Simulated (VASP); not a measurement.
Collinear spin orders of MnF$_{2}$ (rutile), each at the geometry relaxed in the ferromagnetic state (one order's cell is shown).

```xyz
6
Lattice="4.9645 0.0000 0.0000 0.0000 4.9645 0.0000 0.0000 0.0000 3.3579" Properties=species:S:1:pos:R:3 pbc="T T T"
Mn     0.0000     0.0000     0.0000
Mn     2.4822     2.4822     1.6790
F      1.5156     1.5156     0.0000
F      3.9978     0.9667     1.6790
F      0.9667     3.9978     1.6790
F      3.4489     3.4489     0.0000
```
Starting moments (μB, in the order of the record's atoms Mn Mn F F F F): 4.7 4.7 0.0 0.0 0.0 0.0.

Calculation: PBE GGA + U (Dudarev), VASP's PBE PAW potentials (set 64) (plane waves; VASP). Settings: 520 eV cut-off, 6×6×8 Γ-centred mesh, Gaussian smearing of 0.050 eV, potentials Mn_pv F, U − J: Mn 3.90 eV.

Task: Which of these orders lies lowest, and by how much: ferromagnetic; moments of sites 2 reversed?

Result: The order «moments of sites 2 reversed» lies lowest, by 5.1 meV/atom.
```tsv
order	energy over the lowest (meV/atom)	largest site moment (μB)
ferromagnetic	5.1	4.69
moments of sites 2 reversed	0.0	4.68
```

The compound is MnF2 in the rutile structure. It was relaxed first, which changed the volume by +5 %.
